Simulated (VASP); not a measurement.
All values below come from PBE GGA, VASP's PBE PAW potentials (set 64) (plane waves; VASP).

The input files of a VASP run:

### INCAR
```
SYSTEM = MnSb
PREC = Accurate; ENCUT = 400; LREAL = F
LASPH = T
EDIFF = 1E-6; NELM = 100; ALGO = Normal
LMAXMIX = 4
ISMEAR = 1; SIGMA = 0.1
GGA = PE
MAGMOM = 2*0.72 2*0.0
ISPIN = 2
ISIF = 2
LWAVE = F; LCHARG = F; LORBIT = 10
```

**KPOINTS**
```
Automatic mesh
0
Gamma
8 8 5
0 0 0
```

### POSCAR
```
MnSb
1
    2.0650000000    -3.5766850000     0.0000000000
    2.0650000000     3.5766850000     0.0000000000
    0.0000000000     0.0000000000     5.7900000000
Mn Sb
2 2
Direct
  0.0000000000   0.0000000000   0.5000000000
  0.0000000000   0.0000000000   0.0000000000
  0.3333330000   0.6666670000   0.2500000000
  0.6666670000   0.3333330000   0.7500000000
```

POTCAR, in this order: Mn_pv Sb (PBE.64 set). Program: vasp_std.

The run wrote:

File OUTCAR:
```
 ion  position               nearest neighbor table
   1  0.000  0.000  0.500-   3 2.79   4 2.79   4 2.79   3 2.79   4 2.79   3 2.79   2 2.90   2 2.90
  LATTYP: Found a hexagonal cell.
 ALAT       =     4.1300000713
 C/A-ratio  =     1.4019370218
 Subroutine PRICEL returns:
 Original cell was already a primitive cell.
 Subroutine GETGRP returns: Found 24 space group operations
The static configuration has the point symmetry D_3d.
 The point group associated with its full space group is D_6h.
The dynamic configuration has the point symmetry D_3d.
The overall configuration has the point symmetry D_3d.
 Subroutine INISYM returns: Found 24 space group operations
 Subroutine IBZKPT returns following result:
 Found     30 irreducible k-points:

 Following reciprocal coordinates:
            Coordinates               Weight
  0.000000  0.000000  0.000000      1.000000
  0.125000  0.000000  0.000000      6.000000
  0.250000  0.000000  0.000000      6.000000
  0.375000  0.000000  0.000000      6.000000
  0.500000  0.000000  0.000000      3.000000
  0.125000  0.125000  0.000000      6.000000
  0.250000  0.125000  0.000000     12.000000
...
```

**OSZICAR**
```
       N       E                     dE             d eps       ncg     rms          rms(c)
DAV:   1     0.262495242582E+03    0.26250E+03   -0.16951E+04  3264   0.127E+03
DAV:   2    -0.107348930927E+02   -0.27323E+03   -0.26722E+03  2838   0.372E+02
DAV:   3    -0.267588530793E+02   -0.16024E+02   -0.15568E+02  3692   0.922E+01
DAV:   4    -0.271578184426E+02   -0.39897E+00   -0.39420E+00  3133   0.137E+01
DAV:   5    -0.271676397003E+02   -0.98213E-02   -0.98129E-02  3509   0.252E+00    0.162E+01
DAV:   6    -0.336924771054E+02   -0.65248E+01   -0.86912E+01  3391   0.761E+01    0.320E+01
DAV:   7    -0.249761141721E+02    0.87164E+01   -0.54407E+01  3346   0.576E+01    0.105E+01
DAV:   8    -0.252921141246E+02   -0.31600E+00   -0.11656E+00  2872   0.572E+00    0.830E+00
DAV:   9    -0.256387736909E+02   -0.34666E+00   -0.28614E-01  3596   0.346E+00    0.773E+00
DAV:  10    -0.261683508275E+02   -0.52958E+00   -0.78963E-01  3620   0.577E+00    0.499E+00
DAV:  11    -0.262490688137E+02   -0.80718E-01   -0.77802E-01  3545   0.595E+00    0.439E+00
DAV:  12    -0.262645423241E+02   -0.15474E-01   -0.37882E-01  3482   0.494E+00    0.236E+00
DAV:  13    -0.262821272402E+02   -0.17585E-01   -0.16919E-02  3113   0.110E+00    0.198E+00
DAV:  14    -0.263045514725E+02   -0.22424E-01   -0.13806E-02  3467   0.896E-01    0.112E+00
DAV:  15    -0.263142658768E+02   -0.97144E-02   -0.10428E-02  3527   0.671E-01    0.402E-01
DAV:  16    -0.263154161594E+02   -0.11503E-02   -0.13160E-03  3421   0.220E-01    0.172E-01
DAV:  17    -0.263156405153E+02   -0.22436E-03   -0.55680E-04  3452   0.153E-01    0.397E-02
DAV:  18    -0.263156326174E+02    0.78979E-05   -0.30717E-05  3047   0.433E-02    0.407E-02
DAV:  19    -0.263156314259E+02    0.11915E-05   -0.11535E-05  2956   0.254E-02    0.187E-02
DAV:  20    -0.263156338398E+02   -0.24138E-05   -0.11260E-06  1771   0.824E-03    0.136E-02
DAV:  21    -0.263156360520E+02   -0.22123E-05   -0.53493E-07  1572   0.466E-03    0.762E-03
DAV:  22    -0.263156363640E+02   -0.31202E-06   -0.84360E-08  1443   0.225E-03
   1 F= -.26315636E+02 E0= -.26315582E+02  d E =-.164318E-03  mag=     6.7051
```

OUTCAR:
```
------------------------ aborting loop because EDIFF is reached ----------------------------------------
  FORCE on cell =-STRESS in cart. coord.  units (eV):
  Direction    XX          YY          ZZ          XY          YZ          ZX
  --------------------------------------------------------------------------------------
  Total       -1.3528648     -1.3528649     -2.2527006      0.0000000     -0.0000000     -0.0000000
  in kB      -25.3428630    -25.3428642    -42.1992522      0.0000000     -0.0000000     -0.0000000
  external PRESSURE =     -30.9616598 kB  Pullay stress =       0.0000000 kB
  volume of cell :       85.53
      direct lattice vectors                 reciprocal lattice vectors
     2.065000000 -3.576685000  0.000000000     0.242130751 -0.139794251  0.000000000
     2.065000000  3.576685000  0.000000000     0.242130751  0.139794251  0.000000000
     0.000000000  0.000000000  5.790000000     0.000000000  0.000000000  0.172711572
 POSITION                                       TOTAL-FORCE (eV/Angst)
 -----------------------------------------------------------------------------------
      0.00000      0.00000      2.89500        -0.000000     -0.000000      0.000000
      0.00000      0.00000      0.00000         0.000000     -0.000000      0.000000
      2.06500      1.19223      1.44750        -0.000000     -0.000000      0.000000
      2.06500     -1.19223      4.34250         0.000000      0.000000      0.000000
 -----------------------------------------------------------------------------------
    total drift:                                0.000000      0.000000      0.000000
  FREE ENERGIE OF THE ION-ELECTRON SYSTEM (eV)
  ---------------------------------------------------
  free  energy   TOTEN  =       -26.3156363640 eV

  energy  without entropy=      -26.3154720464  energy(sigma->0) =      -26.31558159

 total charge

# of ion       s       p       d       tot
------------------------------------------
    1        0.274   6.211   5.036  11.521
    2        0.274   6.211   5.036  11.521
    3        1.142   1.268   0.041   2.451
    4        1.142   1.268   0.041   2.451
--------------------------------------------------
tot          2.832  14.957  10.154  27.943

 magnetization (x)

# of ion       s       p       d       tot
------------------------------------------
    1        0.038   0.027   3.330   3.394
    2        0.038   0.027   3.330   3.394
    3        0.012  -0.144   0.006  -0.126
    4        0.012  -0.144   0.006  -0.126
--------------------------------------------------
tot          0.098  -0.235   6.672   6.535
```
(Selected blocks of OUTCAR.)

**OUTCAR**
```
 val. band max:        7.7269856682   @ k =   0.0000   0.0000   0.4000

 cond. band min:       7.7587289298   @ k =   0.2500   0.0000   0.4000


 Fermi energy:         7.7471660851

 spin component 1

 k-point     1 :       0.0000    0.0000    0.0000
  band No.  band energies     occupation
      1     -42.2005      1.00000
      2     -42.2005      1.00000
      3     -42.1930      1.00000
      4     -42.1930      1.00000
      5     -41.9699      1.00000
      6     -41.8921      1.00000
      7      -3.8258      1.00000
      8      -0.8396      1.00000
      9       2.0931      1.00000
     10       3.8772      1.00000
     11       3.8773      1.00000
     12       4.5169      1.00000
     13       4.8235      1.00000
     14       4.8235      1.00000
     15       5.1175      1.00000
     16       5.1175      1.00000
     17       5.8573      1.00000
     18       5.8573      1.00000
     19       7.2120      1.00000
     20       8.2809     -0.00000
     21       8.2809     -0.00000
     22      10.0627      0.00000
     23      10.0627      0.00000

 k-point     2 :       0.1250    0.0000    0.0000
  band No.  band energies     occupation
      1     -42.2010      1.00000
      2     -42.2008      1.00000
      3     -42.1936      1.00000
      4     -42.1934      1.00000
      5     -41.9698      1.00000
      6     -41.8923      1.00000
      7      -3.6591      1.00000
      8      -0.8366      1.00000
      9       2.2888      1.00000
     10       3.8854      1.00000
     11       3.9248      1.00000
     12       4.4656      1.00000
     13       4.7380      1.00000
     14       4.7746      1.00000
     15       5.0241      1.00000
     16       5.1562      1.00000
     17       5.8260      1.00000
     18       5.8560      1.00000
     19       7.1342      1.00000
     20       7.1680      1.00000
     21       7.7871      0.18991
     22       9.1846     -0.00000
     23      10.3131      0.00000
...
```

The moments were started parallel, and other spin orders were not tried in this run. Unless said otherwise, spin-orbit coupling is left out, though it shifts the bands of the heavy elements here.

The compound is MnSb in the NiAs type structure. The cell was not relaxed at this level. The run is one of a series of settings (MAGMOM = 0.72 0.72 0.0 0.0 against the base run), some of them coarse on purpose. VASP warned that the highest band is occupied, so more bands are needed.
